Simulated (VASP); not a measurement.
# Al4Si in VASP: single point with PBE

Aim: the single point of Al4Si with PBE.

Everything below comes from runs of VASP 6.6.1. Logs are shortened: lines on timing, memory, paths and dates and some standing lists are left out, and cuts for length are marked.

### 1 The cell of the first run

The typed cell holds 5 atoms: a = 5.055 Å, b = 5.055 Å, c = 5.055 Å, α = 109.47°, β = 109.47°, γ = 109.47°.

The cell was generated, and may not be a known phase.

### 2 Single point, PBE

INCAR reads:

```
PREC = Accurate
ENCUT = 500
EDIFF = 1E-6
ISMEAR = 0
SIGMA = 0.1
LREAL = False
LASPH = True
NELM = 120
ALGO = Normal
ISIF = 2
LWAVE = False
LCHARG = False
GGA = PE
NBANDS = 16
GGA_COMPAT = False
```

KPOINTS reads:

```
regular mesh
0
Gamma
  4 4 4
```

POSCAR reads:

```
Al4Si
1.0
   -2.9182964064      2.9182964064      2.9182964064
    2.9182964064     -2.9182964064      2.9182964064
    2.9182964064      2.9182964064     -2.9182964064
Al Si
4 1
Direct
    0.4999743438      0.4999743438      0.4999743438
    0.0000000000      0.0000000000      0.5000256562
    0.0000000000      0.5000256562      0.0000000000
    0.5000256562      0.0000000000      0.0000000000
    0.0000000000      0.0000000000      0.0000000000
```

Potentials or basis: VASP PAW PBE potentials, release 64 (Al, Si).

Started as:

```
> cat potpaw_PBE.64/Al/POTCAR potpaw_PBE.64/Si/POTCAR > POTCAR
> mpirun -np 1 vasp_std > vasp.out
```

OUTCAR:

```text
PREC = Accurate
   ENCUT = 500
   EDIFF = 1E-6
   ISMEAR = 0
   LREAL = False
   LASPH = True
   NELM = 120
   ISIF = 2
   GGA = PE

 ion  position               nearest neighbor table
   1  0.500  0.500  0.500-   5 2.53   5 2.53   4 2.92   3 2.92   2 2.92   2 2.92   4 2.92   3 2.92

   2  0.000  0.000  0.500-   5 2.53   5 2.53   1 2.92   4 2.92   3 2.92   4 2.92   3 2.92   1 2.92

   3  0.000  0.500  0.000-   5 2.53   5 2.53   1 2.92   2 2.92   4 2.92   2 2.92   4 2.92   1 2.92

   4  0.500  0.000  0.000-   5 2.53   5 2.53   1 2.92   2 2.92   2 2.92   3 2.92   3 2.92   1 2.92

   5  0.000  0.000  0.000-   1 2.53   2 2.53   3 2.53   4 2.53   3 2.53   2 2.53   4 2.53   1 2.53

  LATTYP: Found a body centered cubic cell.
 ALAT       =     5.8365928128

  Lattice vectors:

 A1 = (  -2.9182964064,   2.9182964064,   2.9182964064)
 A2 = (   2.9182964064,  -2.9182964064,   2.9182964064)
 A3 = (   2.9182964064,   2.9182964064,  -2.9182964064)

Analysis of symmetry for initial positions (statically):
=====================================================================
 Subroutine PRICEL returns:
 Original cell was already a primitive cell.

 Routine SETGRP: Setting up the symmetry group for a
 body centered cubic supercell.

 Subroutine GETGRP returns: Found 24 space group operations
 (whereof 24 operations were pure point group operations)
 out of a pool of 48 trial point group operations.

The static configuration has the point symmetry T_d .

Analysis of symmetry for dynamics (positions and initial velocities):
=====================================================================
 Subroutine PRICEL returns:
 Original cell was already a primitive cell.

 Routine SETGRP: Setting up the symmetry group for a
 body centered cubic supercell.

 Subroutine GETGRP returns: Found 24 space group operations
 (whereof 24 operations were pure point group operations)
 out of a pool of 48 trial point group operations.

The dynamic configuration has the point symmetry T_d .

 Subroutine INISYM returns: Found 24 space group operations
 (whereof 24 operations are pure point group operations),
 and found     1 'primitive' translations

----------------------------------------------------------------------------------------

                                     Primitive cell

  volume of cell :      99.4141

[... 79 lines left out ...]
   EDIFFG = 0.1E-04   stopping-criterion for IOM
   NSW    =      0    number of steps for IOM
   IBRION =     -1    ionic relax: 0-MD 1-quasi-New 2-CG
   NFREE  =      0    steps in history (QN), initial steepest desc. (CG)
   ISIF   =      2    stress and relaxation
   ISYM   =      2    0-nonsym 1-usesym 2-fastsym
   POTIM  = 0.5000    time-step for ionic-motion
   TEBEG  =    0.0;   TEEND  =   0.0 temperature during run
   PSTRESS=    0.0 pullay stress
   NELECT =      16.0000    total number of electrons
   NUPDOWN=      -1.0000    fix difference up-down
   EMIN   =  10.00;   EMAX   =-10.00  energy-range for DOS
   EFERMI =   0.00;   METHOD = LEGACY
   ISMEAR =     0;   SIGMA  =   0.10  broadening in eV -4-tet -1-fermi 0-gaus
   EFERMI_NEDOS =   21; number of points for ismear=-14 and -15
   IALGO  =     38    algorithm
   IMIX   =      4    mixing-type and parameters
     AMIX     =   0.40;   BMIX     =  1.00
     AMIX_MAG =   1.60;   BMIX_MAG =  1.00
  volume/ion in A,a.u.               =      19.88       134.18
  Fermi-wavevector in a.u.,A,eV,Ry     =   0.890496  1.682794 10.789196  0.792984
  Thomas-Fermi vector in A             =   2.012194
   LORBIT       =      0    0 simple, 1 ext, 2 COOP (PROOUT), +10 PAW based schemes
   GGA     = PE    functional components
   LHFCALC =     F    Hartree Fock is set to
   AEXX    =    0.0000 exact exchange contribution
   IVDW    =     0    specifies the selected vdW correction
   LEPSILON=     F    determine dielectric tensor
   LRPA    =     F    only Hartree local field effects (RPA)
 non-spin polarized calculation
 Gauss-broadening in eV      SIGMA  =   0.10
  energy-cutoff  :      500.00
  volume of cell :       99.41
 maximum number of plane-waves:      2550
 NGX is ok and might be reduce to    40
   NGX = 19   NGY = 19   NGZ = 19

 number of electron      15.9999999 magnetization

 Free energy of the ion-electron system (eV)
  ---------------------------------------------------
  ext. energy  EPLUGINS =         0.00000000
  ---------------------------------------------------
  free energy    TOTEN  =       -18.67491769 eV

  energy without entropy =      -18.66349631  energy(sigma->0) =      -18.66920700

 E-fermi :   5.6584     XC(G=0):  -9.4347

 val. band max:        5.6464910391   @ k =   0.2500   0.0000   0.0000
 cond. band min:       5.7885447727   @ k =   0.5000   0.0000   0.0000
 fundamental gap:      0.1420537336
 Fermi energy:         5.6584365627

 k-point     1 :       0.0000    0.0000    0.0000
  band No.  band energies     occupation
      1      -5.1125      2.00000
      2       1.9145      2.00000
      3       1.9145      2.00000
      4       1.9145      2.00000
      5       2.5794      2.00000
      6       3.9528      2.00000
[... 129 lines left out ...]
      3      -0.6447      2.00000
      4      -0.6447      2.00000
      5       2.1797      2.00000
      6       2.1797      2.00000
[... 8 lines left out ...]
     15      14.2602      0.00000
     16      14.2602      0.00000

------------------------ aborting loop because EDIFF is reached ----------------------------------------

  FORCE on cell =-STRESS in cart. coord.  units (eV):
  Direction    XX          YY          ZZ          XY          YZ          ZX
  --------------------------------------------------------------------------------------
  -------------------------------------------------------------------------------------
  Total        0.1094820      0.1094820      0.1094820      0.0000000     -0.0000000      0.0000000
  in kB        1.7644334      1.7644334      1.7644334      0.0000000     -0.0000000      0.0000000
  external PRESSURE =       1.7644334 kB  Pullay stress =       0.0000000 kB

 VOLUME and BASIS-vectors are now :
 -----------------------------------------------------------------------------
  energy-cutoff  :      500.00
  volume of cell :       99.41
      direct lattice vectors                 reciprocal lattice vectors
    -2.918296406  2.918296406  2.918296406     0.000000000  0.171332836  0.171332836
     2.918296406 -2.918296406  2.918296406     0.171332836  0.000000000  0.171332836
     2.918296406  2.918296406 -2.918296406     0.171332836  0.171332836  0.000000000

 POSITION                                       TOTAL-FORCE (eV/Angst)
 -----------------------------------------------------------------------------------
      1.45907      1.45907      1.45907         0.000599      0.000599      0.000599
      1.45922      1.45922     -1.45922        -0.000599     -0.000599      0.000599
      1.45922     -1.45922      1.45922        -0.000599      0.000599     -0.000599
     -1.45922      1.45922      1.45922         0.000599     -0.000599     -0.000599
      0.00000      0.00000      0.00000         0.000000     -0.000000      0.000000
 -----------------------------------------------------------------------------------
    total drift:                               -0.000000     -0.000000     -0.000000

  FREE ENERGIE OF THE ION-ELECTRON SYSTEM (eV)
  ---------------------------------------------------
  free  energy   TOTEN  =       -18.6749176919 eV

  energy  without entropy=      -18.6634963109  energy(sigma->0) =      -18.66920700
```

OSZICAR:

```text
N       E                     dE             d eps       ncg     rms          rms(c)
DAV:   1     0.150960520905E+02    0.15096E+02   -0.53787E+03   256   0.761E+02
DAV:   2    -0.180077844422E+02   -0.33104E+02   -0.30528E+02   360   0.100E+02
DAV:   3    -0.191868946677E+02   -0.11791E+01   -0.11715E+01   336   0.172E+01
DAV:   4    -0.192015941010E+02   -0.14699E-01   -0.14698E-01   344   0.242E+00
DAV:   5    -0.192019316178E+02   -0.33752E-03   -0.33751E-03   336   0.366E-01    0.459E+00
DAV:   6    -0.187176681294E+02    0.48426E+00   -0.75055E-01   320   0.405E+00    0.236E+00
DAV:   7    -0.186805462784E+02    0.37122E-01   -0.27904E-01   344   0.223E+00    0.107E+00
DAV:   8    -0.186764494749E+02    0.40968E-02   -0.40517E-02   304   0.889E-01    0.278E-01
DAV:   9    -0.186748441944E+02    0.16053E-02   -0.52385E-03   304   0.367E-01    0.149E-01
DAV:  10    -0.186749368071E+02   -0.92613E-04   -0.74284E-04   336   0.127E-01    0.622E-02
DAV:  11    -0.186749247140E+02    0.12093E-04   -0.30652E-05   328   0.266E-02    0.372E-02
DAV:  12    -0.186749171855E+02    0.75285E-05   -0.19522E-05   320   0.185E-02    0.129E-02
DAV:  13    -0.186749176919E+02   -0.50635E-06   -0.16197E-06   272   0.678E-03
   1 F= -.18674918E+02 E0= -.18669207E+02  d E =-.114214E-01
```

stdout:

```text
POSCAR found type information on POSCAR AlSi
 POSCAR found :  2 types and       5 ions
 scaLAPACK will be used
 LDA part: xc-table for (Slater+PW92), standard interpolation
 POSCAR, INCAR and KPOINTS ok, starting setup
 FFT: planning ... GRIDC
 FFT: planning ... GRID_SOFT
 FFT: planning ... GRID
 WAVECAR not read
 entering main loop
```

Wall time 34 s (1 thread of Intel Xeon 8481C, shared host); peak memory 0.22 GiB.

Results:

| Quantity | Value |
| --- | --- |
| Free energy | -18.6749 eV |
| Pressure | 0.2 GPa |
| Band gap on the k mesh | zero (bands 8 and 9 overlap by 1.81 eV) |

Caveat: the k points lie up to 0.38 Å⁻¹ apart, too coarse for converged energies and pressures of a metal.

The gap in the log of VASP goes by the Fermi energy; the results here count the filled bands.